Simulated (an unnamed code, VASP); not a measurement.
**SnTe (honeycomb SnTe, 4 layers): VASP beside the unnamed code**

Aim: how closely do two programs agree when they are given the same cell, functional and k mesh? Of the first pair: The structure shown is the start of the unnamed-code relaxation below; VASP solves that cell, so the two are compared at the walk's first step.

Main program and level: unnamed code; plane waves, with VASP 6.6.1 beside it; PBE with D3(BJ).

## 1. Set-up

The cell holds 8 atoms: 4 Te and 4 Sn. Cell: a = 4.180 Å, b = 4.180 Å, c = 63.410 Å, α = 90.0°, β = 90.0°, γ = 120.0°. Vacuum lies along c.

## 2. The unnamed code: relaxation, PBE with D3(BJ)

The unnamed code runs on its default PAW (the set named soft_2) files.

The two programs are compared at the cell with which this relaxation starts, whose forces are those of its first step.

File input.yaml:

```yaml
crystal:
  lattice:
    - [4.18, 0.0, 0.0]
    - [-2.09, 3.6199861878, 0.0]
    - [0.0, 0.0, 63.4099999984]
  atoms:
    - { symbol: Te, position: [0.6666666667, 0.3333333333, 0.372181044] }
    - { symbol: Sn, position: [0.3333333333, 0.6666666667, 0.3988329916] }
    - { symbol: Te, position: [0.0, 0.0, 0.4485096988] }
    - { symbol: Sn, position: [0.6666666667, 0.3333333333, 0.4751616464] }
    - { symbol: Te, position: [0.3333333333, 0.6666666667, 0.5248383536] }
    - { symbol: Sn, position: [0.0, 0.0, 0.5514903012] }
    - { symbol: Te, position: [0.6666666667, 0.3333333333, 0.6011670084] }
    - { symbol: Sn, position: [0.3333333333, 0.6666666667, 0.627818956] }
  periodic: [true, true, false]
kpoints:
  mp_grid: { grid: [12, 12, 1] }
hamiltonian:
  xc: pbe
  dispersion: d3bj
scf:
  occupations: { method: fermi_dirac, width: 0.1 }
  convergence: { dr2_threshold: 1.0e-09 }
relax:
  f_tol: 0.01
  max_steps: 60
  cell: {}
output:
  write_potential: true
  write_density: true
  volumetric_format: npy
```

Command:

```bash
> dft run input.yaml --threads 4 --pin off --max-ram 6144MiB --backend cpu --events-out ev --progress --plain --runs-dir out
```

Numbers of over 12 decimals in the logs are rounded to 6 here.

What it wrote:

```text
Warning: relax.cell: scf.convergence.dr2_threshold = 1e-9 eV is looser than the 1.16454411523e-10 eV advised for a relaxation that steers and ends on the stress (1e-10 eV for each atom of the cell: 8, times the square of relax.cell.stress_2d_tol = 0.05 N/m over 26.2 Å (the atoms' height at the walk's start and 5 Å past either face), 1.908e-2 GPa, over a crystal's default 0.05). What an SCF threshold leaves in a stress goes as its square root, and in the free energy as the threshold itself, and one threshold admits the most on a small cell: [figures from the program's tests cut] Set scf.convergence.dr2_threshold to 1.16454411523e-10 eV or tighter. [rest of the remark cut]
Engine: dft, aarch64-unknown-linux-gnu
Pseudopotentials: kind: paw
Pseudopotential: Te, paw, valence charge 16, recommended cutoff 420 eV (normal), Te.paw
Pseudopotential: Sn, paw, valence charge 14, recommended cutoff 420 eV (normal), Sn.paw
Functional definition: PBE
  parameter kappa = 0.804
  parameter beta = 0.066725
  exchange = pbe_x(kappa = kappa, mu = beta*pi^2/3)
  correlation = pbe_c(beta = beta)
Crystal: 8 atoms, lattice volume = 959.491 Å³
Basis set: ecut = 420 eV, 18529 PW (Γ), exchange–correlation on 60×60×864 points (8 copies of the dense FFT grid, shifted against one another)
Bands: 72, of which v1, the nominal top of the filled ones, is band 60 counted from 1 (59 counted from 0)
Symmetry: 6 space group operations
Space group: P3m1 (ITA 156), of the structure as read, at distance tolerance 9.9e-5 Å
k-points: 19 of 144 (time reversal used)
Non-local potential: Te, projectors of the file, l = 0: 2, l = 1: 2, l = 2: 2, l = 3: 2
Non-local potential: Sn, projectors of the file, l = 0: 2, l = 1: 2, l = 2: 2, l = 3: 2
PAW form: soft (Blöchl's): semilocal exchange-correlation on the pseudo side does not see the compensation charge
PAW one-centre angular grid: Te, 590 points (default); XC on 64 Gauss nodes
PAW one-centre angular grid: Sn, 590 points (default); XC on 64 Gauss nodes
Initial density: superposition of atomic densities (neutral atoms: chi_scale 0, normalization atom), corrected by the library's trained network
Initial wavefunctions: pseudopotential atomic-orbital guess
Functional: x = pbe(κ = 0.804, μ = 0.219515), c = pbe(β = 0.066725)
SCF iter   1: F=—  HF=-52020.805320 eV  |F-HF|=—  |Δ(HF+E_count)|=         —  Δρ=1.08e-3  dr2=1.09e0  ethr=1.77e-3  ⟨swp⟩=14.7  Hψ=7693  notcnv=0
preconditioner: auto → LDOS  [metal: Δε(μ)=0.190 eV  Ē_g=7.470 eV  σ=0.100 eV  W_gap=0.44  n_scr=140 (ndim 8)  ℏωp=7.6 eV  f_vac=0.682  D(μ)=0.72/eV (n_scr^D=6)  β→1.0]
SCF iter   2: F=—  HF=-52020.807522 eV  |F-HF|=—  |Δ(HF+E_count)|=   2.20e-3  Δρ=1.78e-3  dr2=2.78e0  ethr=9.11e-4  ⟨swp⟩=3.9  Hψ=2163  notcnv=0  defer=4  recentre
SCF iter   3: F=—  HF=-52020.760221 eV  |F-HF|=—  |Δ(HF+E_count)|=   4.73e-2  Δρ=5.83e-4  dr2=4.29e-1  ethr=9.11e-4  ⟨swp⟩=3.3  Hψ=2209  notcnv=0  defer=3
SCF iter   4: F=—  HF=-52020.743952 eV  |F-HF|=—  |Δ(HF+E_count)|=   1.63e-2  Δρ=4.80e-4  dr2=6.12e-3  ethr=3.58e-4  ⟨swp⟩=2.1  Hψ=1703  notcnv=0  defer=2
SCF iter   5: F=—  HF=-52020.741778 eV  |F-HF|=—  |Δ(HF+E_count)|=   2.17e-3  Δρ=1.35e-4  dr2=4.20e-4  ethr=5.10e-6  ⟨swp⟩=2.8  Hψ=2675  notcnv=0  defer=1
SCF iter   6: F=—  HF=-52020.741720 eV  |F-HF|=—  |Δ(HF+E_count)|=   5.81e-5  Δρ=4.70e-5  dr2=1.84e-4  ethr=3.50e-7  ⟨swp⟩=3.0  Hψ=2583  notcnv=0  defer=1
SCF iter   7: F=—  HF=-52020.741713 eV  |F-HF|=—  |Δ(HF+E_count)|=   6.34e-6  Δρ=1.97e-5  dr2=1.46e-4  ethr=1.53e-7  ⟨swp⟩=2.4  Hψ=1757  notcnv=0  defer=1
SCF iter   8: F=—  HF=-52020.741708 eV  |F-HF|=—  |Δ(HF+E_count)|=   5.02e-6  Δρ=6.59e-6  dr2=2.20e-6  ethr=1.22e-7  ⟨swp⟩=1.9  Hψ=1697  notcnv=0  defer=1
SCF iter   9: F=—  HF=-52020.741572 eV  |F-HF|=—  |Δ(HF+E_count)|=   1.36e-4  Δρ=2.58e-6  dr2=3.14e-7  ethr=1.83e-9  ⟨swp⟩=3.0  Hψ=2479  notcnv=0  defer=1
SCF iter  10: F=—  HF=-52020.741573 eV  |F-HF|=—  |Δ(HF+E_count)|=   9.96e-8  Δρ=1.36e-6  dr2=8.85e-8  ethr=2.61e-10  ⟨swp⟩=2.1  Hψ=2192  notcnv=0  defer=1
SCF iter  11: F=—  HF=-52020.741573 eV  |F-HF|=—  |Δ(HF+E_count)|=   2.76e-8  Δρ=4.49e-7  dr2=5.49e-9  ethr=7.38e-11  ⟨swp⟩=2.2  Hψ=1653  notcnv=0  defer=1
SCF iter  12: F=—  HF=-52020.741573 eV  |F-HF|=—  |Δ(HF+E_count)|=   5.52e-9  Δρ=1.82e-7  dr2=1.12e-9  ethr=1.00e-12  ⟨swp⟩=11.9  Hψ=9725  notcnv=0
[...]
relax step  16: F+E_penalty+E_count = -52021.00070988 eV  Δ(F+E_penalty+E_count) = -2.718e-3 eV  max|allowed force component| = 2.145e-3 eV/Å  Δτ_max = 0.0000 Å  P = +0.007 N/m  Ω = 1019.778 Å³  fix = [c, alpha, beta]  reactions: c +0.000 N/m  stress off target by 7.21e-3 N/m on what of the cell is left free  SCF on the basis re-selected at this cell (its energy is not comparable with the rows above)  (6 SCF iters)
basis re-selected at this cell: Δ(F+E_penalty+E_count) = -2.718e-3 eV, ΔP = -0.003 N/m vs the last step (what re-selecting the basis moved, of the pressure what is left beyond the Pulay correction that the steps carried, after the strain that the cell walked since its last selection, with what the two solves' SCF thresholds leave and, on support functions, any second-order correction that the steps lacked; it is no m [...]
WARN: The output density's exchange-correlation potential varies sharply where the density is thin. Do not read a vacuum level from v_tot or v_xc, or from such a field of the output density. On a cell that repeats whose density bears no net charge and no dipole along the vacuum's axis use v_es (v_loc + v_h of the components); under efield.dipole_correction with no amplitude use v_es + v_field, which holds any externa [...]
SCF converged after 6 iterations
Free energy (F): -52021.000710 eV
Harris-Foulkes:  -52021.000710 eV  (|F-HF|=3.40e-8)
Internal energy: -52020.930120 eV  (E = F + TS)
E sigma→0 (E₀):  -52020.965415 eV
Entropy (-TS):   -0.070590 eV (-8.824 meV/atom)
Fermi energy:    -4.125915 eV
--- Per-component energies (eV) ---
  E_band       = -3065.366765
  E_kinetic    = 1464.107812
  E_local      = -873439.747472  (includes V_loc(G=0)·N_el)
  E_nonlocal   = -1371.470069
  E_hartree    = 437004.642124
  E_xc         = -2028.324773
  E_vxc        = -800.630992  (∫ρ·V_xc dr)
  E_paw        = -35185.939205  (= ΣΔE_a)
  E_vpaw       = -2926.913345  (= ΣTr[D̂ρ^β])
  E_aug_tail   = -0.000728  (compensation charges beyond the density's cutoff)
  E_ewald      = 421538.540248
  E_disp       = -2.738057  (pairwise vdW)
  E_smearing   = -0.070590  (= −TS)
  E_closure    = 0.000000  (closes the sum)
  Σ components = -52021.000710   (vs F -52021.000710, Δ=0.00e0)
--- Forces (eV/Å), atoms counted from 1 ---
  atom   1  Te    -0.00000000    -0.00000000    -0.00106696
  atom   2  Sn     0.00000000     0.00000000     0.00214574
  atom   3  Te     0.00000000     0.00000000    -0.00132113
  atom   4  Sn    -0.00000000     0.00000000     0.00204352
  atom   5  Te    -0.00000000    -0.00000000    -0.00055911
  atom   6  Sn     0.00000000     0.00000000    -0.00011665
  atom   7  Te     0.00000000    -0.00000000     0.00080410
  atom   8  Sn     0.00000000    -0.00000000    -0.00192721
  max |Σ_I F_I| component: 2.29e-6 eV/Å
--- 2D stress c σ (N/m, compression-positive) ---
        0.007215      -0.000000      -0.000000
       -0.000000       0.007215      -0.000000
       -0.000000      -0.000000       0.000000
  P = ½ c Tr σ = 0.0072 N/m
--- Band table (eV; the first three rows and the last of 19) ---
  k-point 0: bands = [... 56 lower, -5.1497, -5.1497, -4.7168, -4.1620, -3.8690, -2.9783, -2.9783, -2.6723, ... 8 higher]
  k-point 1: bands = [... 56 lower, -5.2201, -5.1886, -4.5018, -3.9520, -3.7778, -3.1616, -2.8814, -2.7434, ... 8 higher]
  k-point 2: bands = [... 56 lower, -5.4040, -5.3005, -4.8385, -4.1685, -3.6301, -2.9130, -2.7280, -2.5255, ... 8 higher]
  k-point 18: bands = [... 56 lower, -6.7220, -6.2202, -5.6614, -5.3803, -3.6564, -3.1640, -2.9601, -2.2834, ... 8 higher]
  the weakly bound empty levels are not read free of the cell's end (no_gap_told)
--- Relaxed structure (15 steps of the walk, 14 accepted, 1 SCFs on fresh bases) ---
  F+E_penalty+E_count = -52021.00070988 eV   max|allowed force component| = 2.145e-3 eV/Å   (the final SCF, on the basis selected at the relaxed cell)
  cell:  # Å, volume = 1019.7782 Å³
    - [4.309319, 0, 0]
    - [-2.154660, 3.731980, 0]
    - [0, 0, 63.4099999984]
  atoms:
    - { symbol: Te, position: [0.666667, 0.333333, 0.394613] }
    - { symbol: Sn, position: [0.333333, 0.666667, 0.419712] }
    - { symbol: Te, position: [1.0969434609682193e-17, 4.914509370702891e-18, 0.456091] }
    - { symbol: Sn, position: [0.666667, 0.333333, 0.481866] }
    - { symbol: Te, position: [0.333333, 0.666667, 0.517678] }
    - { symbol: Sn, position: [-1.1355660829329867e-17, -5.087545852819683e-18, 0.543642] }
    - { symbol: Te, position: [0.666667, 0.333333, 0.579981] }
    - { symbol: Sn, position: [0.333333, 0.666667, 0.606416] }
```

The job ended after 11 min (4 threads of Arm Neoverse V1, shared host; peak memory 2.5 GiB).

Reading the cycles: dr2 is the Hartree energy of the density residual (eV), the measure of convergence; HF is the Harris–Foulkes estimate of the energy, which meets the free energy F at convergence.

## 3. VASP: single point, PBE with D3(BJ), start cell, pair 1

The same cell, functional, mesh and smearing now go to VASP, with its own data sets.

Lines of VASP's logs that name or quote its potential files are left out.

File INCAR:

```
SYSTEM = SnTe
PREC = Accurate
ENCUT = 400
EDIFF = 1E-06
NELM = 120
ISMEAR = -1
SIGMA = 0.1
LREAL = .FALSE.
ALGO = Normal
GGA = PE
IVDW = 12
NBANDS = 49
LORBIT = 11
LWAVE = .FALSE.
LCHARG = .FALSE.
ISIF = 2
LDIPOL = .TRUE.
IDIPOL = 3
DIPOL = 0.5 0.5 0.5
LVHAR = .TRUE.
LASPH = .TRUE.
GGA_COMPAT = .FALSE.
NELMDL = -8
KPAR = 2
```

File POSCAR:

```
SnTe
1.0
    4.1800000000      0.0000000000      0.0000000000
   -2.0900000000      3.6199860000      0.0000000000
    0.0000000000      0.0000000000     63.4100000000
Te Sn
4 4
Direct
    0.6666666667      0.3333333333      0.3721810440
    0.0000000000      0.0000000000      0.4485096988
    0.3333333333      0.6666666667      0.5248383536
    0.6666666667      0.3333333333      0.6011670084
    0.3333333333      0.6666666667      0.3988329916
    0.6666666667      0.3333333333      0.4751616464
    0.0000000000      0.0000000000      0.5514903012
    0.3333333333      0.6666666667      0.6278189560
```

File KPOINTS:

```
Automatic mesh
0
Gamma
12 12 1
0 0 0
```

PAW data sets: Te and Sn_d (PBE family, release 64).

Command:

```bash
> mpirun -np 2 vasp_std
```

What it wrote:

```text
[banner, memory and clock lines left out]
running    2 mpi-ranks, on    1 nodes
 distrk:  each k-point on    1 cores,    2 groups
 distr:  one band on    1 cores,    1 groups

 POSCAR found type information on POSCAR TeSn
 POSCAR found :  2 types and       8 ions
 LDA part: xc-table for (Slater+PW92), standard interpolation
|                                                                             |
|           W    W    AA    RRRRR   N    N  II  N    N   GGGG   !!!           |
|           W    W   A  A   R    R  NN   N  II  NN   N  G    G  !!!           |
|           W    W  A    A  R    R  N N  N  II  N N  N  G       !!!           |
|           W WW W  AAAAAA  RRRRR   N  N N  II  N  N N  G  GGG   !            |
|           WW  WW  A    A  R   R   N   NN  II  N   NN  G    G                |
|           W    W  A    A  R    R  N    N  II  N    N   GGGG   !!!           |
|                                                                             |
|     One of the lattice vectors is very long (>50 A), but AMIN is rather     |
|     large. This can spoil convergence since charge sloshing might occur     |
|     along the long lattice vector. If problems with convergence are         |
|     observed, try to decrease AMIN to a smaller value (e.g. 0.01).          |
|     Note: This warning only applies if the self-consistency cycle is        |
|     used.                                                                   |
|                                                                             |

 POSCAR, INCAR and KPOINTS ok, starting setup
 FFT: planning ... GRIDC
 FFT: planning ... GRID_SOFT
 FFT: planning ... GRID
 WAVECAR not read
 entering main loop
       N       E                     dE             d eps       ncg     rms          rms(c)
DAV:   1     0.544850599487E+03    0.54485E+03   -0.29839E+04  2366   0.107E+03
DAV:   2     0.289249382749E+02   -0.51593E+03   -0.50653E+03  2278   0.271E+02
DAV:   3    -0.269313634886E+02   -0.55856E+02   -0.54977E+02  2235   0.109E+02
DAV:   4    -0.296080632889E+02   -0.26767E+01   -0.26627E+01  2275   0.263E+01
DAV:   5    -0.297200740677E+02   -0.11201E+00   -0.11194E+00  2626   0.501E+00
DAV:   6    -0.297228868739E+02   -0.28128E-02   -0.28126E-02  2780   0.840E-01
DAV:   7    -0.297229577297E+02   -0.70856E-04   -0.70853E-04  2916   0.125E-01
DAV:   8    -0.297229595915E+02   -0.18618E-05   -0.18614E-05  2755   0.210E-02    0.925E+00
DAV:   9    -0.301626533450E+02   -0.43969E+00   -0.93784E-01  2818   0.201E+01    0.805E+00
DAV:  10    -0.469007852958E+02   -0.16738E+02   -0.78974E+01  2481   0.151E+01    0.168E+01
DAV:  11    -0.294025316898E+02    0.17498E+02   -0.20458E+01  2318   0.127E+01    0.309E+00
DAV:  12    -0.294470975894E+02   -0.44566E-01   -0.25560E+00  2170   0.405E+00    0.185E+00
DAV:  13    -0.293932767745E+02    0.53821E-01   -0.32636E-01  2258   0.194E+00    0.127E+00
DAV:  14    -0.294012910129E+02   -0.80142E-02   -0.64637E-02  2178   0.811E-01    0.116E+00
[...]
DAV:  36    -0.293822181897E+02    0.57614E-04   -0.10366E-05  1884   0.129E-02    0.131E-01
DAV:  37    -0.293821417079E+02    0.76482E-04   -0.51381E-05  2236   0.301E-02    0.580E-02
DAV:  38    -0.293821202776E+02    0.21430E-04   -0.30968E-05  1916   0.158E-02    0.291E-02
DAV:  39    -0.293821064930E+02    0.13785E-04   -0.46649E-06  1796   0.973E-03    0.368E-02
DAV:  40    -0.293820873897E+02    0.19103E-04   -0.80798E-06  1812   0.111E-02    0.283E-02
DAV:  41    -0.293820554410E+02    0.31949E-04   -0.83710E-05  1988   0.356E-02    0.903E-03
DAV:  42    -0.293820608510E+02   -0.54100E-05   -0.38403E-05  1766   0.143E-02    0.882E-03
DAV:  43    -0.293820616423E+02   -0.79125E-06   -0.19083E-06  1716   0.518E-03
   1 F= -.31983530E+02 E0= -.31959046E+02  d E =-.489672E-01
```

[end of part 1 of 2]

[Lines on the potential files, build, host, timing and source positions are cut from VASP's logs without a mark.]

[Logs are printed without paths, hosts, clocks, repeated set-up lines and the standing remarks that a program may print on its own settings, such as how far it seeks lower states.]

[Hosts, paths, dates, database ids (printed as entryN), source tags and the programs' standing remarks are cut or masked in the printed files.]

[VASP runs that did not converge can be left out without a line of their own.]
